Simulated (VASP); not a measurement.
HoO:

```xyz
2
Lattice="3.0640 0.0000 0.0000 -1.5320 2.6535 0.0000 0.0000 0.0000 2.9903" Properties=species:S:1:pos:R:3 pbc="T T T"
Ho    0.0000    0.0000    0.0000
O     1.5320    0.8845    1.4952
```

The cell comes from a database or a generator and needn't be the stable form of this composition.

Base run:

- Program: VASP 6.6.1
- Functional: r2SCAN
- Potentials or basis: VASP PAW PBE potentials, release 64 (Ho, O)
- Cutoff: 520 eV
- k mesh: 7 × 7 × 6
- Occupations: gaussian, width 0.05 eV
- Spin: no spin polarisation
- Hubbard terms: Ho f U = 4 eV

Its results: band gap on the k mesh none (metal or under the smearing width); pressure 27.9 GPa.

Q: The run is repeated on the same cell with these changes: spin from no spin polarisation to collinear spin, zero start; further incar settings from ALGO = Normal; EDIFF = 1e-07 to ALGO = Normal; EDIFF = 1e-06; NBANDS = 24. What comes out?

A: Band gap on the k mesh none (metal or under the smearing width); pressure 28.5 GPa; net moment 3.74 μB per cell; site moments Ho +3.81; O -0.04 μB.

Caveats: the PAW data sets were made with another functional, which shifts forces and pressure a little; an odd number of electrons without spin polarisation forces a metal (some runs); a magnetic or distorted state may lie lower (some runs); U without spin polarisation on a metal has little footing (some runs); the magnetic or orbital state may not be the lowest (some runs); the pressure on the cell as given is tens of GPa (some runs); spin-orbit coupling is left out, which moves the levels of the heavy elements (some runs).

Not every run made on this cell is shown here.

Run times: of two timed runs behind this (r2SCAN+U single point; inputs of 2 atoms), the shorter took 51 s of wall time and the longer 4 min, on one MPI rank of Intel Xeon 6975P-C (Granite Rapids). Launch command: `mpirun -np 1 vasp_std > vasp.out`. The hosts were shared, so the times are rough.
